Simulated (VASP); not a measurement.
# AlIr (Pm-3m) in VASP: single point with PBEsol

Aim: the single point of AlIr with PBEsol.

Program: VASP 6.6.1. These are calculated values, not measurements. Logs are shortened: lines on timing, memory, paths and dates and some standing lists are left out, and cuts for length are marked.

### Step 1. The cell of the first run

The structure is cubic, space group Pm-3m (No. 221). Conventional cell: a = 2.989 Å, b = 2.989 Å, c = 2.989 Å, α = 90.00°, β = 90.00°, γ = 90.00°. Ir (site symmetry m-3m) has 8 Al at 2.59 Å and 6 Ir at 2.99 Å within 3.4 Å. Al (site symmetry m-3m) has 8 Ir at 2.59 Å and 6 Al at 2.99 Å within 3.4 Å.

### Step 2. Single point, PBEsol

Contents of INCAR:

```
ALGO     = Normal         # electronic algorithm
EDIFF    = 1E-6           # SCF threshold, eV
ENCUT    = 500            # plane-wave cutoff, eV
GGA      = PS             # functional
GGA_COMPAT= F            
ISIF     = 2              # what is computed and relaxed
ISMEAR   = 0              # smearing method
LASPH    = T              # aspherical terms in the spheres
LCHARG   = F              # write CHGCAR
LREAL    = F              # projectors in reciprocal space
LWAVE    = F              # write WAVECAR
NBANDS   = 13             # bands
NELM     = 120            # most SCF steps
PREC     = Accurate       # precision mode
SIGMA    = 0.1            # smearing width, eV
```

Contents of KPOINTS:

```
k-points
0
Gamma
  14 14 14
```

Contents of POSCAR:

```
AlIr
1.0
    2.9889428334      0.0000000000      0.0000000000
    0.0000000000      2.9889428334      0.0000000000
    0.0000000000      0.0000000000      2.9889428334
Ir Al
1 1
Direct
    0.0000000000      0.0000000000      0.0000000000
    0.5000000000      0.5000000000      0.5000000000
```

Potentials or basis: VASP PAW PBE potentials, release 64 (Ir, Al).

Launch:

```console
$ cat potpaw_PBE.64/Ir/POTCAR potpaw_PBE.64/Al/POTCAR > POTCAR
$ mpirun -np 1 vasp_std > vasp.out
```

OUTCAR:

```text
EDIFF = 1E-6
   ENCUT = 500
   GGA = PS
   ISIF = 2
   ISMEAR = 0
   LASPH = T
   LREAL = F
   NELM = 120
   PREC = Accurate

 ion  position               nearest neighbor table
   1  0.000  0.000  0.000-   2 2.59   2 2.59   2 2.59   2 2.59   2 2.59   2 2.59   2 2.59   2 2.59

   2  0.500  0.500  0.500-   1 2.59   1 2.59   1 2.59   1 2.59   1 2.59   1 2.59   1 2.59   1 2.59

  LATTYP: Found a simple cubic cell.
 ALAT       =     2.9889428334

  Lattice vectors:

 A1 = (   2.9889428334,   0.0000000000,   0.0000000000)
 A2 = (   0.0000000000,   2.9889428334,   0.0000000000)
 A3 = (   0.0000000000,   0.0000000000,   2.9889428334)

Analysis of symmetry for initial positions (statically):
=====================================================================
 Subroutine PRICEL returns:
 Original cell was already a primitive cell.

 Routine SETGRP: Setting up the symmetry group for a
 simple cubic supercell.

 Subroutine GETGRP returns: Found 48 space group operations
 (whereof 48 operations were pure point group operations)
 out of a pool of 48 trial point group operations.

The static configuration has the point symmetry O_h .

Analysis of symmetry for dynamics (positions and initial velocities):
=====================================================================
 Subroutine PRICEL returns:
 Original cell was already a primitive cell.

 Routine SETGRP: Setting up the symmetry group for a
 simple cubic supercell.

 Subroutine GETGRP returns: Found 48 space group operations
 (whereof 48 operations were pure point group operations)
 out of a pool of 48 trial point group operations.

The dynamic configuration has the point symmetry O_h .

 Subroutine INISYM returns: Found 48 space group operations
 (whereof 48 operations are pure point group operations),
 and found     1 'primitive' translations

----------------------------------------------------------------------------------------

                                     Primitive cell

  volume of cell :      26.7026

  direct lattice vectors                    reciprocal lattice vectors
     2.988942833  0.000000000  0.000000000     0.334566452  0.000000000  0.000000000
     0.000000000  2.988942833  0.000000000     0.000000000  0.334566452  0.000000000
     0.000000000  0.000000000  2.988942833     0.000000000  0.000000000  0.334566452

  length of vectors
     2.988942833  2.988942833  2.988942833     0.334566452  0.334566452  0.334566452

  position of ions in fractional coordinates (direct lattice)
     0.000000000  0.000000000  0.000000000
     0.500000000  0.500000000  0.500000000

[... 89 lines left out ...]
   EMIN   =  10.00;   EMAX   =-10.00  energy-range for DOS
   EFERMI =   0.00;   METHOD = LEGACY
   ISMEAR =     0;   SIGMA  =   0.10  broadening in eV -4-tet -1-fermi 0-gaus
   EFERMI_NEDOS =   21; number of points for ismear=-14 and -15
   IALGO  =     38    algorithm
   IMIX   =      4    mixing-type and parameters
     AMIX     =   0.40;   BMIX     =  1.00
     AMIX_MAG =   1.60;   BMIX_MAG =  1.00
  volume/ion in A,a.u.               =      13.35        90.10
  Fermi-wavevector in a.u.,A,eV,Ry     =   1.253962  2.369644 21.394075  1.572420
  Thomas-Fermi vector in A             =   2.387790
   LORBIT       =      0    0 simple, 1 ext, 2 COOP (PROOUT), +10 PAW based schemes
   GGA     = PS    functional components
   LHFCALC =     F    Hartree Fock is set to
   AEXX    =    0.0000 exact exchange contribution
   IVDW    =     0    specifies the selected vdW correction
   LEPSILON=     F    determine dielectric tensor
   LRPA    =     F    only Hartree local field effects (RPA)
 non-spin polarized calculation
 Gauss-broadening in eV      SIGMA  =   0.10
  energy-cutoff  :      500.00
  volume of cell :       26.70
 maximum number of plane-waves:       695
 NGX is ok and might be reduce to    24
   NGX = 11   NGY = 11   NGZ = 11

 number of electron      12.0000000 magnetization

 Free energy of the ion-electron system (eV)
  ---------------------------------------------------
  ext. energy  EPLUGINS =         0.00000000
  ---------------------------------------------------
  free energy    TOTEN  =       -15.79947730 eV

  energy without entropy =      -15.79749995  energy(sigma->0) =      -15.79848862

 E-fermi :  10.8824     XC(G=0): -12.7576

 val. band max:       10.8557023998   @ k =   0.5000   0.4286   0.1429
 cond. band min:      10.8982620183   @ k =   0.5000   0.3571   0.0000
 fundamental gap:      0.0425596186
 Fermi energy:        10.8823857485

 k-point     1 :       0.0000    0.0000    0.0000
  band No.  band energies     occupation
      1      -1.5186      2.00000
      2       4.9284      2.00000
      3       4.9284      2.00000
      4       9.0347      2.00000
      5       9.0347      2.00000
      6       9.0347      2.00000
      7      15.1103      0.00000
      8      15.1103      0.00000
      9      15.1103      0.00000
     10      20.7342      0.00000
     11      20.7342      0.00000
     12      22.4416      0.00000
     13      29.2573      0.00000
[... 354 lines left out ...]
  band No.  band energies     occupation
      1       1.5678      2.00000
      2       4.5619      2.00000
      3       6.0460      2.00000
      4       7.0602      2.00000
      5       7.5251      2.00000
      6       8.4507      2.00000
      7      11.6069      0.00000
      8      15.1953      0.00000
      9      18.0961      0.00000
     10      20.0211      0.00000
     11      21.9150      0.00000
     12      23.6086      0.00000
     13      25.4691      0.00000

 [... further k-points ...]

------------------------ aborting loop because EDIFF is reached ----------------------------------------

  FORCE on cell =-STRESS in cart. coord.  units (eV):
  Direction    XX          YY          ZZ          XY          YZ          ZX
  --------------------------------------------------------------------------------------
  -------------------------------------------------------------------------------------
  Total        0.0804275      0.0804275      0.0804275     -0.0000000      0.0000000      0.0000000
  in kB        4.8257216      4.8257216      4.8257216     -0.0000000      0.0000000      0.0000000
  external PRESSURE =       4.8257216 kB  Pullay stress =       0.0000000 kB

 VOLUME and BASIS-vectors are now :
 -----------------------------------------------------------------------------
  energy-cutoff  :      500.00
  volume of cell :       26.70
      direct lattice vectors                 reciprocal lattice vectors
     2.988942833  0.000000000  0.000000000     0.334566452  0.000000000  0.000000000
     0.000000000  2.988942833  0.000000000     0.000000000  0.334566452  0.000000000
     0.000000000  0.000000000  2.988942833     0.000000000  0.000000000  0.334566452

 POSITION                                       TOTAL-FORCE (eV/Angst)
 -----------------------------------------------------------------------------------
      0.00000      0.00000      0.00000         0.000000      0.000000      0.000000
      1.49447      1.49447      1.49447         0.000000      0.000000      0.000000
 -----------------------------------------------------------------------------------
    total drift:                                0.000000      0.000000      0.000000

  FREE ENERGIE OF THE ION-ELECTRON SYSTEM (eV)
  ---------------------------------------------------
  free  energy   TOTEN  =       -15.7994772955 eV

  energy  without entropy=      -15.7974999505  energy(sigma->0) =      -15.79848862
```

stdout:

```text
POSCAR found type information on POSCAR IrAl
 POSCAR found :  2 types and       2 ions
 scaLAPACK will be used
 -----------------------------------------------------------------------------
|                                                                             |
|                                                                             |
|     You enforced a specific xc type in the INCAR file but a different       |
|     I HOPE YOU KNOW WHAT YOU ARE DOING!                                     |
|                                                                             |
 -----------------------------------------------------------------------------

 LDA part: xc-table for (Slater+PW92), standard interpolation
 POSCAR, INCAR and KPOINTS ok, starting setup
 FFT: planning ... GRIDC
 FFT: planning ... GRID_SOFT
 FFT: planning ... GRID
 WAVECAR not read
 entering main loop
```

Run time: 13 s. Hardware: 1 thread of Intel Xeon 8481C, shared host; peak memory 0.17 GiB.

Results:

```yaml
Free_energy: -15.7995 eV
Pressure: 0.5 GPa
Band_gap_on_the_k_mesh: zero (bands 6 and 7 overlap by 1.54 eV)
```

Caveat: the PAW data sets were made with another functional, which shifts forces and pressure a little; spin-orbit coupling is left out, which moves the levels of the heavy elements.

The gap in the log of VASP goes by the Fermi energy; the results here count the filled bands.